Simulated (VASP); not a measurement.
# AgF (F-43m) in VASP: single point with PBE

Aim: the single point of AgF with PBE.

Program: VASP 6.6.1. These are calculated values, not measurements. Logs are shortened: lines on timing, memory, paths and dates and some standing lists are left out, and cuts for length are marked.

### Step 1. The cell of the first run

The structure is cubic, space group F-43m (No. 216). The conventional cell has a = 5.348 Å, b = 5.348 Å, c = 5.348 Å, α = 90.00°, β = 90.00°, γ = 90.00°. Within 3.1 Å of Ag (site symmetry -43m) lie 4 F at 2.32 Å. Within 3.1 Å of F (site symmetry -43m) lie 4 Ag at 2.32 Å.

### Step 2. Single point, PBE

INCAR reads:

```
PREC = Accurate
ENCUT = 600
EDIFF = 1E-6
ISMEAR = -1
SIGMA = 0.02
LREAL = False
LASPH = True
NELM = 120
ALGO = Normal
ISIF = 2
LWAVE = False
LCHARG = False
GGA = PE
NBANDS = 16
GGA_COMPAT = False
```

KPOINTS reads:

```
Automatic mesh
0
Gamma
  6 6 6
```

POSCAR reads:

```
AgF
1.0
    0.0000000000      2.6741814736      2.6741814736
    2.6741814736      0.0000000000      2.6741814736
    2.6741814736      2.6741814736      0.0000000000
Ag F
1 1
Direct
    0.0000000000      0.0000000000      0.0000000000
    0.2500000000      0.2500000000      0.2500000000
```

Potentials or basis: VASP PAW PBE potentials, release 64 (Ag, F).

On the command line:

```
$ cat potpaw_PBE.64/Ag/POTCAR potpaw_PBE.64/F/POTCAR > POTCAR
$ mpirun -np 1 vasp_std > vasp.out
```

OUTCAR:

```text
PREC = Accurate
   ENCUT = 600
   EDIFF = 1E-6
   ISMEAR = -1
   LREAL = False
   LASPH = True
   NELM = 120
   ISIF = 2
   GGA = PE

 ion  position               nearest neighbor table
   1  0.000  0.000  0.000-   2 2.32   2 2.32   2 2.32   2 2.32
   2  0.250  0.250  0.250-   1 2.32   1 2.32   1 2.32   1 2.32

  LATTYP: Found a face centered cubic cell.
 ALAT       =     5.3483629472

  Lattice vectors:

 A1 = (   0.0000000000,   2.6741814736,   2.6741814736)
 A2 = (   2.6741814736,   0.0000000000,   2.6741814736)
 A3 = (   2.6741814736,   2.6741814736,   0.0000000000)

Analysis of symmetry for initial positions (statically):
=====================================================================
 Subroutine PRICEL returns:
 Original cell was already a primitive cell.

 Routine SETGRP: Setting up the symmetry group for a
 face centered cubic supercell.

 Subroutine GETGRP returns: Found 24 space group operations
 (whereof 24 operations were pure point group operations)
 out of a pool of 48 trial point group operations.

The static configuration has the point symmetry T_d .

Analysis of symmetry for dynamics (positions and initial velocities):
=====================================================================
 Subroutine PRICEL returns:
 Original cell was already a primitive cell.

 Routine SETGRP: Setting up the symmetry group for a
 face centered cubic supercell.

 Subroutine GETGRP returns: Found 24 space group operations
 (whereof 24 operations were pure point group operations)
 out of a pool of 48 trial point group operations.

The dynamic configuration has the point symmetry T_d .

 Subroutine INISYM returns: Found 24 space group operations
 (whereof 24 operations are pure point group operations),
 and found     1 'primitive' translations

----------------------------------------------------------------------------------------

                                     Primitive cell

  volume of cell :      38.2475

  direct lattice vectors                    reciprocal lattice vectors
     0.000000000  2.674181474  2.674181474    -0.186973100  0.186973100  0.186973100
     2.674181474  0.000000000  2.674181474     0.186973100 -0.186973100  0.186973100
     2.674181474  2.674181474  0.000000000     0.186973100  0.186973100 -0.186973100

  length of vectors
     3.781863708  3.781863708  3.781863708     0.323846909  0.323846909  0.323846909

  position of ions in fractional coordinates (direct lattice)
     0.000000000  0.000000000  0.000000000
     0.250000000  0.250000000  0.250000000

  ion indices of the primitive-cell ions
   primitive index   ion index
                 1           1
                 2           2

----------------------------------------------------------------------------------------

 KPOINTS: Automatic mesh

Automatic generation of k-mesh.
 Grid dimensions read from file:
 generate k-points for:    6    6    6

 Generating k-lattice:

  Cartesian coordinates                     Fractional coordinates (reciprocal lattice)
    -0.031162183  0.031162183  0.031162183     0.166666667  0.000000000  0.000000000
     0.031162183 -0.031162183  0.031162183     0.000000000  0.166666667  0.000000000
     0.031162183  0.031162183 -0.031162183     0.000000000  0.000000000  0.166666667

  Length of vectors
     0.053974485  0.053974485  0.053974485

  Shift w.r.t. Gamma in fractional coordinates (k-lattice)
     0.000000000  0.000000000  0.000000000

 Subroutine IBZKPT returns following result:
 ===========================================

 Found     16 irreducible k-points:

 Following reciprocal coordinates:
            Coordinates               Weight
  0.000000  0.000000  0.000000      1.000000
  0.166667  0.000000  0.000000      8.000000
  0.333333  0.000000  0.000000      8.000000
  0.500000  0.000000  0.000000      4.000000
  0.166667  0.166667  0.000000      6.000000
  0.333333  0.166667  0.000000     24.000000
[... 8 lines left out ...]
 -0.333333  0.333333  0.166667     24.000000
 -0.333333  0.500000  0.166667     12.000000
   k-points           NKPTS =     16   k-points in BZ     NKDIM =     16   number of bands    NBANDS=     16
   number of dos      NEDOS =    301   number of ions     NIONS =      2
   total plane-waves  NPLWV =  27000
   dimension x,y,z NGX =    30 NGY =   30 NGZ =   30
   dimension x,y,z NGXF=    60 NGYF=   60 NGZF=   60
   ions per type =               1   1
   NGX,Y,Z   is equivalent  to a cutoff of  13.19, 13.19, 13.19 a.u.
   NGXF,Y,Z  is equivalent  to a cutoff of  26.38, 26.38, 26.38 a.u.
 SYSTEM =  unknown system
   PREC   = accura    normal or accurate (medium, high low for compatibility)
   ISTART =      0    job   : 0-new  1-cont  2-samecut
   ICHARG =      2    charge: 1-file 2-atom 10-const
   ISPIN  =      1    spin polarized calculation?
   LNONCOLLINEAR =      F non collinear calculations
   LSORBIT =      F    spin-orbit coupling
   LASPH  =      T    aspherical Exc in radial PAW
   ENCUT  =  600.0 eV  44.10 Ry    6.64 a.u.   7.55  7.55  7.55*2*pi/ulx,y,z
   NELM   =    120;   NELMIN=  2; NELMDL= -5     # of ELM steps
   EDIFF  = 0.1E-05   stopping-criterion for ELM
   LREAL  =      F    real-space projection
   EDIFFG = 0.1E-04   stopping-criterion for IOM
   NSW    =      0    number of steps for IOM
   IBRION =     -1    ionic relax: 0-MD 1-quasi-New 2-CG
   NFREE  =      0    steps in history (QN), initial steepest desc. (CG)
   ISIF   =      2    stress and relaxation
   ISYM   =      2    0-nonsym 1-usesym 2-fastsym
   POTIM  = 0.5000    time-step for ionic-motion
   TEBEG  =    0.0;   TEEND  =   0.0 temperature during run
   PSTRESS=    0.0 pullay stress
   NELECT =      18.0000    total number of electrons
   NUPDOWN=      -1.0000    fix difference up-down
   EMIN   =  10.00;   EMAX   =-10.00  energy-range for DOS
   EFERMI =   0.00;   METHOD = LEGACY
   ISMEAR =    -1;   SIGMA  =   0.02  broadening in eV -4-tet -1-fermi 0-gaus
   EFERMI_NEDOS =   21; number of points for ismear=-14 and -15
   IALGO  =     38    algorithm
   IMIX   =      4    mixing-type and parameters
     AMIX     =   0.40;   BMIX     =  1.00
     AMIX_MAG =   1.60;   BMIX_MAG =  1.00
  volume/ion in A,a.u.               =      19.12       129.05
  Fermi-wavevector in a.u.,A,eV,Ry     =   1.273400  2.406377 22.062488  1.621547
  Thomas-Fermi vector in A             =   2.406225
   LORBIT       =      0    0 simple, 1 ext, 2 COOP (PROOUT), +10 PAW based schemes
   GGA     = PE    functional components
   LHFCALC =     F    Hartree Fock is set to
   AEXX    =    0.0000 exact exchange contribution
   IVDW    =     0    specifies the selected vdW correction
   LEPSILON=     F    determine dielectric tensor
   LRPA    =     F    only Hartree local field effects (RPA)
 non-spin polarized calculation
  energy-cutoff  :      600.00
  volume of cell :       38.25
 maximum number of plane-waves:      1303
   NGX = 15   NGY = 15   NGZ = 15

 number of electron      17.9999994 magnetization

 Free energy of the ion-electron system (eV)
  ---------------------------------------------------
  ext. energy  EPLUGINS =         0.00000000
  ---------------------------------------------------
  free energy    TOTEN  =        -6.27886309 eV

  energy without entropy =       -6.27842333  energy(sigma->0) =       -6.27864321

 E-fermi :   1.3085     XC(G=0):  -9.0519

 val. band max:        1.2643252145   @ k =   0.0000   0.0000   0.0000
 cond. band min:       1.3155609514   @ k =   0.0000   0.0000   0.0000
 fundamental gap:      0.0512357369
 Fermi energy:         1.3085231356

 k-point     1 :       0.0000    0.0000    0.0000
  band No.  band energies     occupation
      1     -20.7005      2.00000
      2      -3.0800      2.00000
      3      -3.0800      2.00000
      4      -3.0800      2.00000
      5      -0.1080      2.00000
      6      -0.1080      2.00000
[... 8 lines left out ...]
     15      19.1238      0.00000
     16      19.1238      0.00000

 k-point     2 :       0.1667    0.0000    0.0000
  band No.  band energies     occupation
      1     -20.6854      2.00000
      2      -3.1476      2.00000
      3      -3.0287      2.00000
      4      -3.0287      2.00000
      5      -0.1215      2.00000
      6      -0.1215      2.00000
[... 8 lines left out ...]
     15      18.7333      0.00000
     16      18.7333      0.00000

 k-point     3 :       0.3333    0.0000    0.0000
  band No.  band energies     occupation
      1     -20.6552      2.00000
      2      -3.1450      2.00000
      3      -2.9332      2.00000
      4      -2.9332      2.00000
      5      -0.0829      2.00000
      6      -0.0829      2.00000
[... 8 lines left out ...]
     15      18.5965      0.00000
     16      18.5965      0.00000

 k-point     4 :       0.5000    0.0000    0.0000
  band No.  band energies     occupation
      1     -20.6403      2.00000
      2      -3.0739      2.00000
      3      -2.8905      2.00000
      4      -2.8905      2.00000
      5      -0.1172      2.00000
      6      -0.0135      2.00000
[... 8 lines left out ...]
     15      18.7379      0.00000
     16      18.7379      0.00000
[... 172 lines left out ...]
 k-point    14 :       0.5000    0.3333    0.1667
  band No.  band energies     occupation
      1     -20.6358      2.00000
      2      -3.1546      2.00000
      3      -2.8537      2.00000
      4      -2.7516      2.00000
      5      -0.2266      2.00000
      6      -0.0251      2.00000
[... 8 lines left out ...]
     15      19.4978      0.00000
     16      20.0181      0.00000

 k-point    15 :      -0.3333    0.3333    0.1667
  band No.  band energies     occupation
      1     -20.6261      2.00000
      2      -3.0316      2.00000
      3      -2.8839      2.00000
      4      -2.6779      2.00000
      5      -0.2334      2.00000
      6      -0.0642      2.00000
[... 8 lines left out ...]
     15      19.0130      0.00000
     16      21.1924      0.00000

 k-point    16 :      -0.3333    0.5000    0.1667
  band No.  band energies     occupation
      1     -20.6213      2.00000
      2      -3.1592      2.00000
      3      -2.7506      2.00000
      4      -2.5992      2.00000
      5      -0.1941      2.00000
      6      -0.1274      2.00000
[... 8 lines left out ...]
     15      19.4167      0.00000
     16      20.9615      0.00000

------------------------ aborting loop because EDIFF is reached ----------------------------------------

  FORCE on cell =-STRESS in cart. coord.  units (eV):
  Direction    XX          YY          ZZ          XY          YZ          ZX
  --------------------------------------------------------------------------------------
  -------------------------------------------------------------------------------------
  Total        0.6509082      0.6509082      0.6509082      0.0000000      0.0000000      0.0000000
  in kB       27.2663936     27.2663936     27.2663936      0.0000000      0.0000000      0.0000000
  external PRESSURE =      27.2663936 kB  Pullay stress =       0.0000000 kB

 VOLUME and BASIS-vectors are now :
 -----------------------------------------------------------------------------
  energy-cutoff  :      600.00
  volume of cell :       38.25
      direct lattice vectors                 reciprocal lattice vectors
     0.000000000  2.674181474  2.674181474    -0.186973100  0.186973100  0.186973100
     2.674181474  0.000000000  2.674181474     0.186973100 -0.186973100  0.186973100
     2.674181474  2.674181474  0.000000000     0.186973100  0.186973100 -0.186973100

 POSITION                                       TOTAL-FORCE (eV/Angst)
 -----------------------------------------------------------------------------------
      0.00000      0.00000      0.00000         0.000000      0.000000      0.000000
      1.33709      1.33709      1.33709        -0.000000     -0.000000     -0.000000
 -----------------------------------------------------------------------------------
    total drift:                               -0.000000     -0.000000     -0.000000

  FREE ENERGIE OF THE ION-ELECTRON SYSTEM (eV)
  ---------------------------------------------------
  free  energy   TOTEN  =        -6.2788630867 eV

  energy  without entropy=       -6.2784233302  energy(sigma->0) =       -6.27864321
```

Run time: 9.2 s. Hardware: 1 thread of Intel Xeon 6975P-C (Granite Rapids), shared host; peak memory 0.17 GiB.

What came out:

* Free energy: -6.2789 eV
* Pressure: 2.7 GPa
* Band gap on the k mesh: 0.05 eV

Levels at points of the mesh, in eV from the valence-band top:
```tsv
k point	band 5	band 6	band 7	band 8	band 9	band 10	band 11	band 12	band 13	band 14
(0.00, 0.00, 0.00)	-1.37	-1.37	0.00	0.00	0.00	0.05	13.05	13.05	13.05	17.42
(0.50, 0.00, 0.00)	-1.38	-1.28	-1.28	-0.36	-0.36	4.49	5.55	12.69	12.69	14.83
(0.50, 0.50, 0.00)	-1.59	-1.17	-1.13	-0.72	-0.72	5.69	6.45	11.12	11.21	11.21
```
